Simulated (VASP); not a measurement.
Level of theory: PBE GGA, VASP's PBE PAW potentials (set 64) (plane waves; VASP).

The input files of a VASP run:

**KPOINTS**
```
Automatic mesh
0
Gamma
5 5 5
0 0 0
```

File POSCAR:
```
FeSi
1.0
  4.2933834415   0.0000000000   0.0000000000
  0.0000000000   4.2933834415   0.0000000000
  0.0000000000   0.0000000000   4.2933834415
Fe Si
4 4
Direct
  0.8597568862   0.6402431138   0.3597568862
  0.3597568862   0.8597568862   0.6402431138
  0.1402431138   0.1402431138   0.1402431138
  0.6402431138   0.3597568862   0.8597568862
  0.1574628425   0.3425371575   0.6574628425
  0.6574628425   0.1574628425   0.3425371575
  0.8425371575   0.8425371575   0.8425371575
  0.3425371575   0.6574628425   0.1574628425
```

INCAR:
```
! general
SYSTEM   =  FeSi
PREC     =  Accurate
ENCUT    =  500
LREAL    =  .FALSE.
LASPH    =  .TRUE.

! electronic loop
EDIFF    =  1E-6
NELM     =  100
ALGO     =  Normal
LMAXMIX  =  4

! smearing
ISMEAR   =  0
SIGMA    =  0.05

! functional
GGA      =  PE

! ions
IBRION   =  2
NSW      =  40
ISIF     =  3
EDIFFG   =  -0.02
PSTRESS  =  300

! output
LWAVE    =  .FALSE.
LCHARG   =  .FALSE.
```

POTCAR, in this order: Fe Si (PBE.64 set). Program: vasp_std.

Problem. What does the run give for the energy per atom (σ→0)?

Solution. 
```json
{
  "energy per atom (σ→0)": "-699.9 kJ/mol of atoms"
}
```

### OSZICAR
```
...
DAV:   8    -0.581016175078E+02    0.31837E+00   -0.31936E+00   884   0.167E+01    0.273E+00
DAV:   9    -0.580391566393E+02    0.62461E-01   -0.33117E-01  1007   0.563E+00    0.101E+00
DAV:  10    -0.580309908859E+02    0.81658E-02   -0.10653E-02   796   0.101E+00    0.287E-01
DAV:  11    -0.580305167177E+02    0.47417E-03   -0.56180E-03  1012   0.848E-01    0.120E-01
DAV:  12    -0.580304721909E+02    0.44527E-04   -0.15599E-04  1012   0.124E-01    0.545E-02
DAV:  13    -0.580304603345E+02    0.11856E-04   -0.96081E-05  1007   0.100E-01    0.135E-02
DAV:  14    -0.580304600935E+02    0.24103E-06   -0.16270E-06   508   0.145E-02
   1 F= -.43211774E+02 E0= -.43211635E+02  d E =-.432118E+02
```

The compound is FeSi in the B20 structure. It was relaxed first under an external pressure of 30 GPa. With PSTRESS set, F and E0 in the last line of OSZICAR include the pressure–volume term, so they are enthalpies; the energy per atom asked for leaves that term out. The run is not spin-polarised, so no magnetic state was tried.
